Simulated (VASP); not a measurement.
Level of theory: rev-vdW-DF2, VASP's PBE PAW potentials (set 64) (plane waves; VASP 6.6.1).

A VASP calculation is set up with these files.

**KPOINTS**
```
K-points
0
Gamma
  7 7 7
0 0 0
```

### INCAR
```
SYSTEM  =  Li2S
PREC  =  Accurate; ENCUT  =  520; LREAL  =  F
LASPH  =  T
EDIFF  =  1E-7; NELM  =  100; ALGO  =  Normal
ISMEAR  =  0; SIGMA  =  0.05
GGA  =  MK; LUSE_VDW  =  T; AGGAC  =  0.0
PARAM1  =  0.1234568; PARAM2  =  0.7114; ZAB_VDW  =  -1.8867
ISIF  =  2
LWAVE  =  F; LCHARG  =  F
```

POSCAR:
```
Li2S
5.620780
  0.0000000000   0.5000000058   0.5000000058
  0.5000000058   0.0000000000   0.5000000058
  0.5000000058   0.5000000058   0.0000000000
Li S
2 1
Cartesian
  0.2500000029   0.2500000029   0.2500000029
  0.7500000088   0.7500000088   0.7500000088
  0.0000000000   0.0000000000   0.0000000000
```

POTCAR, in this order: Li_sv S (PBE.64 set). Program: vasp_std.

What VASP printed:

### OUTCAR
```
 ion  position               nearest neighbor table
   1  0.250  0.250  0.250-   3 2.43   3 2.43   3 2.43   3 2.43
   2  0.750  0.750  0.750-   3 2.43   3 2.43   3 2.43   3 2.43
   3  0.000  0.000  0.000-   2 2.43   2 2.43   2 2.43   1 2.43   1 2.43   1 2.43   2 2.43   1 2.43
  LATTYP: Found a face centered cubic cell.
 ALAT       =     5.6207800656
 Subroutine PRICEL returns:
 Original cell was already a primitive cell.
 Subroutine GETGRP returns: Found 48 space group operations
The static configuration has the point symmetry O_h .
The dynamic configuration has the point symmetry O_h .
 Subroutine INISYM returns: Found 48 space group operations
 Subroutine IBZKPT returns following result:
 Found     20 irreducible k-points:

 Following reciprocal coordinates:
            Coordinates               Weight
  0.000000  0.000000  0.000000      1.000000
  0.142857  0.000000  0.000000      8.000000
  0.285714  0.000000  0.000000      8.000000
  0.428571  0.000000  0.000000      8.000000
  0.142857  0.142857  0.000000      6.000000
  0.285714  0.142857  0.000000     24.000000
  0.428571  0.142857  0.000000     24.000000
 -0.428571  0.142857  0.000000     24.000000
...
```

### OSZICAR
```
       N       E                     dE             d eps       ncg     rms          rms(c)
DAV:   1     0.431770519664E+02    0.43177E+02   -0.57112E+03   400   0.117E+03
DAV:   2    -0.353702095039E+01   -0.46714E+02   -0.44445E+02   508   0.204E+02
DAV:   3    -0.947634279207E+01   -0.59393E+01   -0.59227E+01   710   0.568E+01
DAV:   4    -0.965971064836E+01   -0.18337E+00   -0.18328E+00   628   0.125E+01
DAV:   5    -0.966364529149E+01   -0.39346E-02   -0.39343E-02   622   0.149E+00    0.375E+00
DAV:   6    -0.934664557381E+01    0.31700E+00   -0.71544E-01   416   0.380E+00    0.290E+00
DAV:   7    -0.932854183255E+01    0.18104E-01   -0.20549E-01   564   0.224E+00    0.191E+00
DAV:   8    -0.933618805812E+01   -0.76462E-02   -0.31543E-02   520   0.132E+00    0.613E-01
DAV:   9    -0.933532668109E+01    0.86138E-03   -0.33380E-03   520   0.323E-01    0.168E-01
DAV:  10    -0.933562430059E+01   -0.29762E-03   -0.60921E-04   436   0.180E-01    0.952E-02
DAV:  11    -0.933562234496E+01    0.19556E-05   -0.43296E-05   574   0.554E-02    0.315E-02
DAV:  12    -0.933562487930E+01   -0.25343E-05   -0.93202E-06   444   0.223E-02    0.157E-02
DAV:  13    -0.933562449420E+01    0.38510E-06   -0.45814E-07   596   0.784E-03    0.503E-03
DAV:  14    -0.933562442316E+01    0.71040E-07   -0.34352E-08   334   0.228E-03
   1 F= -.93356244E+01 E0= -.93356244E+01  d E =-.658353E-21
```

### OUTCAR
```
------------------------ aborting loop because EDIFF is reached ----------------------------------------
  FORCE on cell =-STRESS in cart. coord.  units (eV):
  Direction    XX          YY          ZZ          XY          YZ          ZX
  --------------------------------------------------------------------------------------
  Total        0.3932894      0.3932894      0.3932894      0.0000000     -0.0000000     -0.0000000
  in kB       14.1936164     14.1936164     14.1936164      0.0000000     -0.0000000     -0.0000000
  external PRESSURE =      14.1936164 kB  Pullay stress =       0.0000000 kB
  volume of cell :       44.39
      direct lattice vectors                 reciprocal lattice vectors
     0.000000000  2.810390033  2.810390033    -0.177911249  0.177911249  0.177911249
     2.810390033  0.000000000  2.810390033     0.177911249 -0.177911249  0.177911249
     2.810390033  2.810390033  0.000000000     0.177911249  0.177911249 -0.177911249
 POSITION                                       TOTAL-FORCE (eV/Angst)
 -----------------------------------------------------------------------------------
      1.40520      1.40520      1.40520        -0.000000     -0.000000      0.000000
      4.21559      4.21559      4.21559         0.000000      0.000000     -0.000000
      0.00000      0.00000      0.00000        -0.000000      0.000000      0.000000
 -----------------------------------------------------------------------------------
    total drift:                                0.000000     -0.000000      0.000000
  FREE ENERGIE OF THE ION-ELECTRON SYSTEM (eV)
  ---------------------------------------------------
  free  energy   TOTEN  =        -9.3356244232 eV

  energy  without entropy=       -9.3356244232  energy(sigma->0) =       -9.33562442
```
(Selected blocks of OUTCAR.)

The compound is Li2S in the antifluorite structure. This cell is one point of a volume scan, at 0.97 of the reference volume.
